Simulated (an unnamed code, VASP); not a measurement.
## NiO2 (1T-NiO2, 1 layer): VASP beside the unnamed code

Aim: how closely do two programs agree when they are given the same cell, functional and k mesh? Of the first pair: The structure shown is the start of the unnamed-code relaxation below; VASP solves that cell, so the two are compared at the walk's first step.

Calculated with the unnamed code; plane waves, with VASP 6.6.1 beside it; PBE.

## Step 1: The structure

The cell holds 3 atoms: 2 O and 1 Ni. Its edges and angles: a = 2.590 Å, b = 2.590 Å, c = 23.990 Å, α = 90.0°, β = 90.0°, γ = 120.0°. Vacuum lies along c.

Structure file:

```cif
data_structure
_symmetry_space_group_name_H-M 'P 1'
_symmetry_Int_Tables_number 1
_cell_length_a 2.5898
_cell_length_b 2.5898
_cell_length_c 23.9898
_cell_angle_alpha 90.000
_cell_angle_beta 90.000
_cell_angle_gamma 120.000
_cell_volume 139.35
loop_
_atom_site_label
_atom_site_type_symbol
_atom_site_fract_x
_atom_site_fract_y
_atom_site_fract_z
_atom_site_occupancy
O1 O 0.66667 0.33333 0.45853 1
O2 O 0.33333 0.66667 0.54147 1
Ni3 Ni 0.00000 0.00000 0.50000 1
```

## Step 2: unnamed code: relaxation, PBE

The unnamed code runs on its default PAW (the set named soft_2) files.

The two programs are compared at the cell with which this relaxation starts, whose forces are those of its first step.

input.yaml reads:

```yaml
crystal:
  lattice:
    - [2.589848, 0.0, 0.0]
    - [-1.294924, 2.2428741599, 0.0]
    - [0.0, 0.0, 23.9898192001]
  atoms:
    - { symbol: O, position: [0.6666666667, 0.3333333333, 0.4585278408] }
    - { symbol: Ni, position: [0.0, 0.0, 0.5] }
    - { symbol: O, position: [0.3333333333, 0.6666666667, 0.5414721592] }
kpoints:
  mp_grid: { grid: [12, 12, 1] }
hamiltonian:
  xc: pbe
scf:
  occupations: { method: fermi_dirac, width: 0.05 }
  convergence: { dr2_threshold: 1.0e-08 }
efield:
  axis: 3
  dipole_correction: true
  ramp_position: 0.97
  ramp_width: 0.04
relax:
  f_tol: 0.01
  cell: { fix: [c, alpha, beta] }
output:
  write_potential: true
  write_density: true
  volumetric_format: npy
```

The run is started by

```sh
$ dft run input.yaml --threads 4 --pin off --max-ram 8192MiB --backend cpu --events-out ev --progress --plain --runs-dir out
```

Numbers of over 12 decimals in the logs are rounded to 6 here.

Output:

```text
Warning: relax.cell: scf.convergence.dr2_threshold = 1e-8 eV is looser than the 3e-10 eV advised for a relaxation that steers and ends on the stress (1e-10 eV for each atom of the cell: 3). What an SCF threshold leaves in a stress goes as its square root, and in the free energy as the threshold itself, and one threshold admits the most on a small cell: [figures from the program's tests cut] Set scf.convergence.dr2_threshold to 3e-10 eV or tighter. The threshold is an SCF's pass mark: one that does not reach it within its budget of iterations ends unconverged, or closes short of it on a stop that the run arms, and scf.convergence.dr2_threshold's page says what that costs each kind of run
Engine: dft, aarch64-unknown-linux-gnu
Pseudopotentials: kind: paw
Pseudopotential: O, paw, valence charge 6, recommended cutoff 420 eV (normal), O.paw
Pseudopotential: Ni, paw, valence charge 18, recommended cutoff 420 eV (normal), Ni.paw
Functional definition: PBE
  parameter kappa = 0.804
  parameter beta = 0.066725
  exchange = pbe_x(kappa = kappa, mu = beta*pi^2/3)
  correlation = pbe_c(beta = beta)
Crystal: 3 atoms, lattice volume = 139.350 Å³
Basis set: ecut = 420 eV, 2787 PW (Γ), exchange–correlation on 36×36×324 points (8 copies of the dense FFT grid, shifted against one another)
Bands: 19, of which v1, the nominal top of the filled ones, is band 15 counted from 1 (14 counted from 0)
Symmetry: 6 space group operations
k-points: 19 of 144 (time reversal used)
Non-local potential: O, projectors of the file, l = 0: 2, l = 1: 2, l = 2: 1
Non-local potential: Ni, projectors of the file, l = 0: 3, l = 1: 2, l = 2: 3, l = 3: 1
PAW form: soft (Blöchl's): semilocal exchange-correlation on the pseudo side does not see the compensation charge
PAW one-centre angular grid: O, 110 points (default); XC on 64 Gauss nodes
PAW one-centre angular grid: Ni, 590 points (default); XC on 64 Gauss nodes
Initial density: superposition of atomic densities (neutral atoms: chi_scale 0, normalization atom), corrected by the library's trained network
Initial wavefunctions: pseudopotential atomic-orbital guess
Functional: x = pbe(κ = 0.804, μ = 0.219515), c = pbe(β = 0.066725)
SCF iter   1: F=—  HF=-6971.096453 eV  |F-HF|=—  |Δ(HF+E_count)|=         —  Δρ=6.37e-3  dr2=3.07e-2  ethr=1.77e-3  p=0.000 e·Å  D=2.50e-5 V/Å  ΔV_dip=-0.00 eV  dr2_dipole=2.88e-8  V_vac-E_F(+/−)=7.61/7.61 eV  ⟨swp⟩=8.2  Hψ=2212  notcnv=0
efield: sawtooth ramp at fractional position 0.9700 (set: `efield.ramp_position`, or a place that a band, a saddle search or an elastic batch's reference lends), width 0.0400; the density the first Hamiltonian is built on has a dipole p = 0.000 e·Å; the dipole correction subtracts the counter field D = 2.50e-5 V/Å, which shifts the + side's vacuum level by -0.00 eV against the − side's; the planar-averaged density in the ramp window peaks in size at 2.5e-5 e/Å³
preconditioner: auto → none  [insulator: Δε(μ)=1.811 eV  Ē_g=12.914 eV  σ=0.050 eV  W_gap=1.00  n_scr=16 (ndim 8)  ℏωp=14.8 eV  f_vac=0.799  D(μ)=0.00/eV (n_scr^D=0)  ε∞_Penn≈2.3]
SCF iter   2: F=—  HF=-6971.120059 eV  |F-HF|=—  |Δ(HF+E_count)|=   2.36e-2  Δρ=1.48e-2  dr2=2.33e-1  ethr=1.02e-4  p=-0.000 e·Å  D=-1.12e-4 V/Å  ΔV_dip=0.00 eV  dr2_dipole=1.46e-6  V_vac-E_F(+/−)=7.72/7.72 eV  ⟨swp⟩=4.5  Hψ=1136  notcnv=0
SCF iter   3: F=—  HF=-6971.092023 eV  |F-HF|=—  |Δ(HF+E_count)|=   2.80e-2  Δρ=2.85e-3  dr2=6.42e-3  ethr=1.02e-4  p=0.000 e·Å  D=1.67e-4 V/Å  ΔV_dip=-0.00 eV  dr2_dipole=1.70e-6  V_vac-E_F(+/−)=7.44/7.44 eV  ⟨swp⟩=3.2  Hψ=807  notcnv=0
SCF iter   4: F=—  HF=-6971.091679 eV  |F-HF|=—  |Δ(HF+E_count)|=   3.44e-4  Δρ=7.11e-4  dr2=1.33e-3  ethr=2.14e-5  p=-0.001 e·Å  D=-1.20e-3 V/Å  ΔV_dip=0.03 eV  dr2_dipole=1.19e-4  V_vac-E_F(+/−)=7.38/7.35 eV  ⟨swp⟩=2.4  Hψ=605  notcnv=0
SCF iter   5: F=—  HF=-6971.092154 eV  |F-HF|=—  |Δ(HF+E_count)|=   4.75e-4  Δρ=1.40e-3  dr2=7.09e-3  ethr=4.42e-6  p=0.002 e·Å  D=3.00e-3 V/Å  ΔV_dip=-0.07 eV  dr2_dipole=6.99e-4  V_vac-E_F(+/−)=7.33/7.40 eV  ⟨swp⟩=2.6  Hψ=637  notcnv=0  recentre
SCF iter   6: F=—  HF=-6971.091650 eV  |F-HF|=—  |Δ(HF+E_count)|=   5.04e-4  Δρ=9.81e-5  dr2=6.56e-6  ethr=4.42e-6  p=-0.000 e·Å  D=-2.50e-5 V/Å  ΔV_dip=0.00 eV  dr2_dipole=1.48e-7  V_vac-E_F(+/−)=7.35/7.35 eV  ⟨swp⟩=2.1  Hψ=513  notcnv=0
SCF iter   7: F=—  HF=-6971.091668 eV  |F-HF|=—  |Δ(HF+E_count)|=   1.77e-5  Δρ=5.73e-5  dr2=3.20e-6  ethr=2.19e-8  p=0.000 e·Å  D=3.87e-5 V/Å  ΔV_dip=-0.00 eV  dr2_dipole=9.71e-9  V_vac-E_F(+/−)=7.35/7.35 eV  ⟨swp⟩=3.4  Hψ=869  notcnv=0
[...]
SCF iter   7: F=-6971.757405 eV  HF=-6971.757405 eV  |F-HF|=1.05e-9  |Δ(HF+E_count)|=   5.36e-8  Δρ=2.02e-6  dr2=5.41e-9  ethr=3.33e-11  p=0.000 e·Å  D=1.60e-5 V/Å  ΔV_dip=-0.00 eV  dr2_dipole=2.54e-10  V_vac-E_F(+/−)=7.44/7.44 eV  ⟨swp⟩=9.8  Hψ=2868  notcnv=0
SCF 8 converged in 7 iterations: F = -6971.757405 eV  dr2 = 5.41e-9
relax step   8: F+E_penalty+E_count = -6971.75740521 eV  Δ(F+E_penalty+E_count) = +5.545e-4 eV  max|allowed force component| = 1.802e-3 eV/Å  Δτ_max = 0.0029 Å  P = +0.001 GPa  Ω = 165.265 Å³  energy of the carried Pulay correction = -3.882e-3 eV  fix = [c, alpha, beta]  reactions: c +0.013 GPa  (7 SCF iters, accepted)
iter 1 solved again at ethr=9.38e-7 eV; its pass at ethr=3.10e-3 eV (dr2=2.81e-4 eV) is discarded
SCF iter   1: F=—  HF=-6971.755518 eV  |F-HF|=—  |Δ(HF+E_count)|=         —  Δρ=2.90e-4  dr2=5.13e-6  ethr=9.38e-7  p=0.000 e·Å  D=1.60e-5 V/Å  ΔV_dip=-0.00 eV  dr2_dipole=2.62e-10  V_vac-E_F(+/−)=7.44/7.44 eV  ⟨swp⟩=3.7  Hψ=3214  notcnv=0
efield: sawtooth ramp at fractional position 0.9700 (set: `efield.ramp_position`, or a place that a band, a saddle search or an elastic batch's reference lends), width 0.0400; the density the first Hamiltonian is built on has a dipole p = 0.000 e·Å; the dipole correction subtracts the counter field D = 1.60e-5 V/Å, which shifts the + side's vacuum level by -0.00 eV against the − side's; the planar-averaged density in the ramp window peaks in size at 1.4e-5 e/Å³
preconditioner: auto → none  [insulator: Δε(μ)=1.302 eV  Ē_g=11.758 eV  σ=0.050 eV  W_gap=1.00  n_scr=14 (ndim 8)  ℏωp=13.5 eV  f_vac=0.806  D(μ)=0.00/eV (n_scr^D=0)  ε∞_Penn≈2.3]
SCF iter   2: F=—  HF=-6971.759216 eV  |F-HF|=—  |Δ(HF+E_count)|=   3.70e-3  Δρ=1.51e-4  dr2=4.98e-6  ethr=1.71e-8  p=0.000 e·Å  D=4.00e-6 V/Å  ΔV_dip=-0.00 eV  dr2_dipole=7.00e-9  V_vac-E_F(+/−)=7.44/7.44 eV  ⟨swp⟩=3.1  Hψ=812  notcnv=0
SCF iter   3: F=—  HF=-6971.760585 eV  |F-HF|=—  |Δ(HF+E_count)|=   1.37e-3  Δρ=2.07e-4  dr2=4.79e-5  ethr=1.66e-8  p=0.000 e·Å  D=6.27e-5 V/Å  ΔV_dip=-0.00 eV  dr2_dipole=2.07e-7  V_vac-E_F(+/−)=7.44/7.44 eV  ⟨swp⟩=3.2  Hψ=881  notcnv=0  recentre
SCF iter   4: F=—  HF=-6971.761280 eV  |F-HF|=—  |Δ(HF+E_count)|=   6.96e-4  Δρ=2.84e-5  dr2=9.35e-7  ethr=1.66e-8  p=-0.000 e·Å  D=-1.65e-5 V/Å  ΔV_dip=0.00 eV  dr2_dipole=7.41e-8  V_vac-E_F(+/−)=7.44/7.44 eV  ⟨swp⟩=3.1  Hψ=837  notcnv=0
SCF iter   5: F=—  HF=-6971.761366 eV  |F-HF|=—  |Δ(HF+E_count)|=   8.57e-5  Δρ=2.96e-5  dr2=2.49e-6  ethr=3.12e-9  p=0.000 e·Å  D=6.30e-5 V/Å  ΔV_dip=-0.00 eV  dr2_dipole=2.10e-7  V_vac-E_F(+/−)=7.44/7.44 eV  ⟨swp⟩=2.3  Hψ=494  notcnv=0  recentre
SCF iter   6: F=-6971.761445 eV  HF=-6971.761444 eV  |F-HF|=6.25e-7  |Δ(HF+E_count)|=   7.84e-5  Δρ=1.78e-6  dr2=4.35e-9  ethr=3.33e-11  p=0.000 e·Å  D=1.30e-5 V/Å  ΔV_dip=-0.00 eV  dr2_dipole=1.98e-13  V_vac-E_F(+/−)=7.44/7.44 eV  ⟨swp⟩=15.2  Hψ=3404  notcnv=0
SCF 9 converged in 6 iterations: F = -6971.761445 eV  dr2 = 4.35e-9
relax step   9: F+E_penalty+E_count = -6971.76144493 eV  Δ(F+E_penalty+E_count) = -4.040e-3 eV  max|allowed force component| = 2.043e-3 eV/Å  Δτ_max = 0.0000 Å  P = +0.008 GPa  Ω = 165.265 Å³  fix = [c, alpha, beta]  reactions: c +0.004 GPa  stress off target by 9.49e-3 GPa on what of the cell is left free  SCF on the basis re-selected at this cell (its energy is not comparable with the rows above)  (6 SCF iters)
basis re-selected at this cell: Δ(F+E_penalty+E_count) = -4.040e-3 eV, ΔP = +0.006 GPa vs the last step (what re-selecting the basis moved, of the pressure what is left beyond the Pulay correction that the steps carried, after the strain that the cell walked since its last selection, with what the two solves' SCF thresholds leave and, on support functions, any second-order correction that the steps lacked; it is no m [...]
WARN: The output density's exchange-correlation potential varies sharply where the density is thin. Do not read a vacuum level from v_tot or v_xc, or from such a field of the output density. On a cell that repeats whose density bears no net charge and no dipole along the vacuum's axis use v_es (v_loc + v_h of the components); under efield.dipole_correction with no amplitude use v_es + v_field, which holds any externa [...]
SCF converged after 6 iterations
Free energy (F): -6971.761445 eV
Harris-Foulkes:  -6971.761444 eV  (|F-HF|=6.25e-7)
Internal energy: -6971.761444 eV  (E = F + TS)
E sigma→0 (E₀):  -6971.761445 eV
Entropy (-TS):   -0.000001 eV (-0.000 meV/atom)
Fermi energy:    -4.556755 eV
Dipole field:    D = 0.000014 V/Å  (p = 0.000013 e·Å, saw-weighted, corrected)
Work function:   Φ+ = 7.4413 eV   Φ− = 7.4416 eV
Levels:          The Fermi level and band energies are counted from a zero that moves with the ramp; work functions are not
--- Per-component energies (eV) ---
  E_band       = -871.906944
  E_kinetic    = 622.828285
  E_local      = -42410.928669  (includes V_loc(G=0)·N_el)
  E_nonlocal   = 722.059216
  E_hartree    = 20532.593600
  E_xc         = -230.757928
  E_vxc        = -295.511293  (∫ρ·V_xc dr)
  E_paw        = -1934.152085  (= ΣΔE_a)
  E_vpaw       = -575.549611  (= ΣTr[D̂ρ^β])
  E_aug_tail   = 0.004855  (compensation charges beyond the density's cutoff)
  E_efield     = 0.000000  (sawtooth field / dipole correction)
  E_vefield    = -0.000099  (∫n·V_field dr)
  E_ewald      = 15726.591281
  E_smearing   = -0.000001  (= −TS)
  E_closure    = -0.000000  (closes the sum)
  Σ components = -6971.761445   (vs F -6971.761445, Δ=0.00e0)
--- Forces (eV/Å), atoms counted from 1 ---
  atom   1  O      0.00000000    -0.00000000    -0.00204283
  atom   2  Ni     0.00000000    -0.00000000     0.00000268
  atom   3  O     -0.00000000    -0.00000000     0.00204018
  max |Σ_I F_I| component: 2.84e-8 eV/Å
--- Stress (GPa, compression-positive) ---
        0.009491      -0.000000      -0.000000
       -0.000000       0.009491      -0.000000
       -0.000000       0.000000       0.003783
  P = ⅓ Tr σ = 0.0076 GPa (0.076 kbar)
--- Band table (eV; the first three rows and the last of 19) ---
  k-point 0: bands = [... 11 lower, -6.3996, -6.1193, -6.1193, -5.2953, -2.8198, -2.8198, 2.0439, 2.5445]
  k-point 1: bands = [... 11 lower, -6.2948, -6.2083, -5.9870, -5.2311, -3.0473, -2.8712, 2.2734, 2.7112]
  k-point 2: bands = [... 11 lower, -6.4289, -5.9038, -5.8301, -5.2373, -3.5658, -2.9759, 2.8927, 3.2016]
  k-point 18: bands = [... 11 lower, -7.7916, -6.8262, -5.8281, -5.8281, -3.5641, -3.5641, 9.1779, 9.1834]
--- Relaxed structure (7 steps of the walk, 7 accepted, 2 SCFs on fresh bases) ---
  F+E_penalty+E_count = -6971.76144493 eV   max|allowed force component| = 2.043e-3 eV/Å   (the final SCF, on the basis selected at the relaxed cell)
  cell:  # Å, volume = 165.2654 Å³
    - [2.820409, 0, 0]
    - [-1.410205, 2.442546, 0]
    - [0, 0, 23.9898192001]
  atoms:
    - { symbol: O, position: [0.666667, 0.333333, 0.460726] }
    - { symbol: Ni, position: [0, 0, 0.500000] }
    - { symbol: O, position: [0.333333, 0.666667, 0.539274] }
```

Run time: 13 s. Hardware: 4 threads of Arm Neoverse V2, shared host; peak memory 0.43 GiB.

In the SCF lines HF is the Harris–Foulkes energy and dr2 the Hartree energy of the density residual, in eV; the loop may stop once dr2 is under the threshold and the program's other checks hold. Hψ counts applications of the Hamiltonian.

(Part 1 of 2 ends here.)

[Lines on the potential files, build, host, timing and source positions are cut from VASP's logs without a mark.]

[Logs are printed without paths, hosts, clocks, repeated set-up lines and the standing remarks that a program may print on its own settings, such as how far it seeks lower states.]

[Hosts, paths, dates, database ids (printed as entryN), source tags and the programs' standing remarks are cut or masked in the printed files.]

[VASP runs that did not converge can be left out without a line of their own.]
